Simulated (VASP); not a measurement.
A run of VASP 6.6.1:

Contents of INCAR:

```
SYSTEM = Ta9O2
PREC = Accurate
ENCUT = 520
EDIFF = 1E-7
ISMEAR = 1
SIGMA = 0.1
LREAL = .FALSE.
LASPH = .TRUE.
NELM = 60
ALGO = Normal
ISIF = 2
LWAVE = .FALSE.
LCHARG = .FALSE.
GGA = PE
LORBIT = 11
KPAR = 2
```

File KPOINTS:

```
regular mesh
0
G
  12 12 1
  0 0 0
```

POSCAR

```
Ta9O2                                   
1.0
    1.6600000000      2.3475945135      0.0000000000
   -1.6600000000      2.3475945135      0.0000000000
    0.0000000000      0.0000000000     32.7807561083
  Ta              O             
     9     2
Direct
     0.9518710659038492    0.9518710659038492    0.2131897662704275
     0.5041157774338547    0.5041157774338547    0.2856120188284683
     0.0177740939744293    0.0177740939744293    0.3568905801033738
     0.5163104386368104    0.5163104386368104    0.4284907424090983
     0.0157952250989270    0.0157952250989270    0.5000000000000000
     0.5163104386368104    0.5163104386368104    0.5715092575909014
     0.0177740939744293    0.0177740939744293    0.6431094198966264
     0.5041157774338547    0.5041157774338547    0.7143879811715320
     0.9518710659038492    0.9518710659038492    0.7868102337295723
     0.3320310115015911    0.3320310115015911    0.8196674836042425
     0.3320310115015911    0.3320310115015911    0.1803325163957577
```

Potentials or basis: VASP PAW PBE potentials, release 64 (Ta_pv, O).

Launch:

```bash
$ cat potpaw_PBE.64/Ta_pv/POTCAR potpaw_PBE.64/O/POTCAR > POTCAR
$ mpirun -np 2 vasp_std > vasp.out
```

Hardware: 2 MPI ranks on Intel(R) Xeon(R) Platinum 8559C (Emerald Rapids), on a shared host.

Task: How long does it take, and how much memory?

Result: It took 10 min on 2 MPI ranks on Intel(R) Xeon(R) Platinum 8559C (Emerald Rapids), on a shared host, peak memory 0.71 GiB a rank. Counts: scf iterations 36, k points 43.
